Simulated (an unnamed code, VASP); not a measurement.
## Two plane-wave programs on Cs2ReSe6

Contents of INCAR:

```
SYSTEM = Cs2ReSe6
ALGO     = Fast           ! electronic algorithm
EDIFF    = 1E-6           ! SCF threshold, eV
ENCUT    = 520            ! plane-wave cutoff, eV
GGA      = PE             ! functional
ISIF     = 2              ! what is computed and relaxed
ISMEAR   = 0              ! smearing method
LASPH    = .TRUE.         ! aspherical terms in the spheres
LCHARG   = .FALSE.        ! write CHGCAR
LREAL    = .FALSE.        ! projectors in reciprocal space
LWAVE    = .FALSE.        ! write WAVECAR
NBANDS   = 40             ! bands
NELM     = 100            ! most SCF steps
PREC     = Accurate       ! precision mode
SIGMA    = 0.0249         ! smearing width, eV
```

File KPOINTS:

```
k-points
0
G
  6 6 6
  0 0 0
```

File POSCAR:

```
Cs2ReSe6
1.0
    0.0000000000      5.1798350000      5.1798350000
    5.1798350000      0.0000000000      5.1798350000
    5.1798350000      5.1798350000      0.0000000000
Cs Se Re
2 6 1
Direct
    0.2500000000      0.2500000000      0.2500000000
    0.7500000000      0.7500000000      0.7500000000
    0.7698000000      0.2302000000      0.2302000000
    0.2302000000      0.7698000000      0.2302000000
    0.2302000000      0.7698000000      0.7698000000
    0.7698000000      0.2302000000      0.7698000000
    0.2302000000      0.2302000000      0.7698000000
    0.7698000000      0.7698000000      0.2302000000
    0.0000000000      0.0000000000      0.0000000000
```

Input for the unnamed code:

```yaml
crystal:
  lattice:
    - [0.0, 5.179835, 5.179835]
    - [5.179835, 0.0, 5.179835]
    - [5.179835, 5.179835, 0.0]
  atoms:
    - { symbol: Cs, position: [0.25, 0.25, 0.25] }
    - { symbol: Cs, position: [0.75, 0.75, 0.75] }
    - { symbol: Se, position: [0.7698, 0.2302, 0.2302] }
    - { symbol: Se, position: [0.2302, 0.7698, 0.2302] }
    - { symbol: Se, position: [0.2302, 0.7698, 0.7698] }
    - { symbol: Se, position: [0.7698, 0.2302, 0.7698] }
    - { symbol: Se, position: [0.2302, 0.2302, 0.7698] }
    - { symbol: Se, position: [0.7698, 0.7698, 0.2302] }
    - { symbol: Re, position: [0.0, 0.0, 0.0] }
  symmetry: { tolerance: 0.0003 }
kpoints:
  mp_grid: { grid: [6, 6, 6], shift: [0, 0, 0] }
  band_path:
    path:
      - [0.0, 0.0, 0.0]
      - [0.5, 0.0, 0.5]
      - [0.625, 0.25, 0.625]
      - [0.375, 0.375, 0.75]
      - [0.0, 0.0, 0.0]
      - [0.5, 0.5, 0.5]
      - [0.5, 0.25, 0.75]
      - [0.5, 0.0, 0.5]
    npoints: 8
magnetization:
  spin_polarized: false
scf:
  occupations: { method: gaussian, width: 0.0249 }
  lower_state_search: "off"
  max_iter: 200
hamiltonian:
  pseudopotentials: { kind: paw }
  xc: pbe
basis:
  ecutwfc: 420
  fft_grid_basis: typed
output:
  forces: true
  stress: true
  eigenvalues: true
  bader: true
  populations: true
  elf: true
  write_potential: true
  volumetric_format: npy
  dos:
    e_range: [-12, 8]
    de: 0.05
    projected: { site_lists: { Cs: [Cs], Re: [Re], Se: [Se] } }
checkpoint:
  read: saved_state
```

Alike in both runs: task single point; functional PBE; k mesh 6 × 6 × 6; occupations gaussian, width 0.0249 eV; no spin polarisation.

|  | VASP | unnamed code |
| --- | --- | --- |
| version | VASP 6.6.1 | unnamed code |
| potentials or method | VASP PAW PBE potentials, release 64 (Cs_sv, Se, Re) | PAW plane waves |
| plane-wave cutoff (eV) | 520 | 420 |
| valence electrons in the cell | 61 | 129 |

VASP gave:

| Property | Result |
| --- | --- |
| pressure (GPa) | 4.4 |
| rms of the force components (eV/Å) | 0.861 |

Estimate the unnamed code's values.

pressure (GPa): 4.2; rms of the force components (eV/Å): 0.831.

Atom by atom the forces differ by 0.030 eV/Å (rms over components). The two sets of potentials don't hold the same shells in valence.

Caveats: forces of over 1 eV/Å show positions far from the minimum, so gaps and moduli don't describe the material at rest. Spin-orbit coupling is left out, which matters for the levels of Cs, Re.
